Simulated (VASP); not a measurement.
# Si (a cell with a defect) in VASP: notebook, part 2 of 2

VASP 6.6.1. The steps go on from the part before.

## (3) Single point, LDA, collinear spin, zero start

Input file INCAR:

```
  ALGO = Normal
  EDIFF = 1E-6
  ENCUT = 520
  ISIF = 2
  ISMEAR = -1
  ISPIN = 2
  LASPH = T
  LCHARG = T
  LELF = T
  LORBIT = 11
  LREAL = Auto
  LVHAR = T
  LWAVE = F
  MAGMOM = 0 0 0 0 0 0 0 0 0 0 0 0 0 0 0 0 0 0 0 0 0 0 0 0 0 0 0 0 0 0 0 0 0 0 0 0 0 0 0 0 0 0 0 0 0 0 0 0 0 0 0 0 0 0 0 0 0 0 0 0 0 0 0
  NBANDS = 167
  NELECT = 251.0
  NELM = 150
  PREC = Accurate
  SIGMA = 0.05
```

Input file KPOINTS:

```
k-points
0
Gamma
  1 1 1
```

Input file POSCAR:

```
Si
1.0
   10.8600000000      0.0000000000      0.0000000000
    0.0000000000     10.8600000000      0.0000000000
    0.0000000000      0.0000000000     10.8600000000
Si
63
Direct
    0.4995496317     -0.0003326888      0.0019121547
    0.6250064457      0.1253194291      0.1252063536
    0.7498132597      0.2497202578      0.0003628913
    0.8751606814      0.3740850829      0.1254940147
    0.7481407919     -0.0004988029      0.2506251381
    0.8766976980      0.1245953959      0.3756587477
   -0.0034648250     -0.0035251381      0.0006935543
    0.1247303867      0.1245105893      0.1257523941
    0.2514867403      0.2515847145      0.0003182320
    0.3796648250      0.3795790055      0.1241918969
    0.5080272560      0.5077343462     -0.0016819521
    0.6445852670      0.6434617864      0.1063143646
    0.8728284530      0.8727174033      0.1287089319
    0.2501742173      0.0003630755      0.2504736648
    0.3754972376      0.1263827808      0.3746034991
    0.5008539595      0.2519102210      0.2492031308
    0.6258750460      0.3797454880      0.3702428177
    0.7522416206      0.5075662983      0.2423821363
    0.8751468692      0.6245193370      0.3758283610
    0.4993759669      0.0003436464      0.5000710866
    0.6241573665      0.1249425414      0.6250211786
    0.7496495396      0.2517374770      0.4982784530
    0.8767465930      0.3743744936      0.6253522099
    0.7495872007     -0.0027654696      0.7527641805
    0.8736746777      0.1234610497      0.8765093923
   -0.0003490792      0.4994037753      0.0019174954
    0.1254630755      0.6247837937      0.1251605893
    0.2498933702      0.7496196133      0.0003460405
    0.3746290055      0.8746377532      0.1253888582
    0.0005955801      0.2496738490      0.2507355433
    0.1265167587      0.3752746777      0.3747007366
    0.2519703499      0.5007063536      0.2492806630
    0.3796064457      0.6257826888      0.3704698895
    0.5080516575      0.7515373849      0.2421930018
    0.6246267956      0.8747166667      0.3757197974
   -0.0008391344     -0.0010465930      0.5018337017
    0.1248498158      0.1246314917      0.6253209945
    0.2500110497      0.2498191529      0.5001501842
    0.3754796501      0.3753529466      0.6236087477
    0.5008369245      0.5007646409      0.4980917127
    0.6250207182      0.6247526703      0.6246545120
    0.7498160221      0.7496050645      0.5002494475
    0.8736488029      0.8734269797      0.6265740331
    0.2481725599     -0.0011113260      0.7510754144
    0.3743894107      0.1246207182      0.8734359116
    0.4993294659      0.2498324125      0.7496255985
    0.6246153775      0.3741839779      0.8751846225
    0.7481498158      0.4993406077      0.7504907919
    0.8725169429      0.6213259669      0.8775846225
   -0.0003178637      0.7480743094      0.2505301105
    0.1248077348      0.8767363720      0.3754264273
    0.0006080110      0.4993141805      0.5002593002
    0.1246244936      0.6242782689      0.6255582873
    0.2514399632      0.7496959484      0.4984772560
    0.3744315838      0.8765825967      0.6253353591
   -0.0008089319      0.2481733886      0.7509785451
    0.1248177716      0.3745620626      0.8732304788
    0.2501445672      0.4995288214      0.7495918969
    0.3746174033      0.6246144567      0.8752754144
    0.4995787293      0.7480898711      0.7502903315
    0.6210000000      0.8741225599      0.8758660221
   -0.0036453959      0.7492389503      0.7537062615
    0.1233690608      0.8733612339      0.8766030387
```

Potentials or basis: VASP PAW LDA potentials, release 64 (Si).

Launch:

```console
$ cat potpaw_LDA.64/Si/POTCAR > POTCAR
$ mpirun -np 1 vasp_gam > vasp.out
```

Run time: 12 min. Hardware: 1 thread of Intel Xeon Platinum 8259CL at 2.50GHz (Skylake/Cascade Lake), shared host; peak memory 0.88 GiB.

The run converged. Its results:

| Quantity | Value |
| --- | --- |
| Free energy | -371.4861 eV |
| Largest force | 0.338 eV/Å |
| Net moment | 0.00 μB per cell |
| Valence electrons inside the program's atomic spheres | Si 1.70, 1.71, 1.69, 1.68, 1.61, 1.65 (each value once) |

Forces in eV/Å, atoms in the order of the input:
```
Si   0.001  0.007 -0.003
Si  -0.001  0.002 -0.003
Si   0.001  0.002  0.000
Si   0.001 -0.004  0.000
Si   0.002  0.005 -0.003
Si   0.003  0.001 -0.008
Si   0.038  0.038 -0.020
Si   0.010  0.011  0.001
Si  -0.001 -0.002 -0.003
Si  -0.025 -0.025  0.012
Si  -0.054 -0.053  0.002
Si  -0.206 -0.187  0.192
Si   0.066  0.065 -0.008
Si   0.005  0.002 -0.005
Si  -0.001 -0.003  0.000
Si  -0.003 -0.011  0.004
Si  -0.014 -0.030  0.030
Si  -0.001 -0.058  0.057
Si   0.000  0.000  0.003
Si   0.006  0.003 -0.004
Si   0.000  0.008 -0.009
Si   0.004 -0.003  0.003
Si   0.003  0.008 -0.001
Si   0.020  0.033 -0.033
Si   0.011  0.018 -0.009
Si   0.004  0.003  0.000
Si   0.001  0.002 -0.002
Si   0.002  0.000  0.000
Si  -0.001  0.002 -0.002
Si   0.002  0.004 -0.008
Si  -0.002 -0.001  0.001
Si  -0.010 -0.003  0.003
Si  -0.022 -0.011  0.022
Si  -0.052 -0.002  0.051
Si  -0.001  0.000  0.002
Si   0.007  0.007 -0.014
Si   0.005  0.008 -0.007
Si   0.002 -0.003  0.002
Si  -0.001  0.000  0.003
Si  -0.003 -0.004  0.011
Si  -0.001  0.003 -0.001
Si   0.001  0.000 -0.002
Si   0.011  0.009 -0.018
Si   0.013  0.007 -0.007
Si   0.008  0.003 -0.004
Si   0.007  0.004 -0.003
Si   0.000 -0.003  0.000
Si   0.001  0.003 -0.005
Si   0.066  0.008 -0.066
Si   0.005  0.001 -0.003
Si   0.001  0.001 -0.008
Si   0.002  0.007 -0.004
Si   0.010 -0.002 -0.011
Si  -0.001  0.004  0.001
Si   0.008  0.003 -0.002
Si   0.006  0.014 -0.007
Si   0.000  0.008 -0.001
Si   0.005  0.005 -0.002
Si  -0.001  0.002 -0.002
Si   0.002  0.003 -0.007
Si   0.006  0.057 -0.057
Si   0.038  0.021 -0.039
Si   0.019  0.011 -0.010
```

Levels at points of the mesh, in eV from the Fermi level:
Spin up:
```
           k point  band 123  band 124  band 125  band 126  band 127  band 128
(0.00, 0.00, 0.00)     -0.76     -0.76     -0.74      0.08      0.09      0.09
```
Spin down:
```tsv
k point	band 122	band 123	band 124	band 125	band 126	band 127	band 128	band 129
(0.00, 0.00, 0.00)	-1.59	-0.76	-0.76	-0.74	0.08	0.09	0.09	0.20
```

Caveat: the k points lie up to 0.58 Å⁻¹ apart; the cell carries a net charge on a neutralising background, which shifts energy and pressure; the cell is charged against a uniform background, so pressure and absolute levels hang on convention; no moment was typed at the start, so none could form.
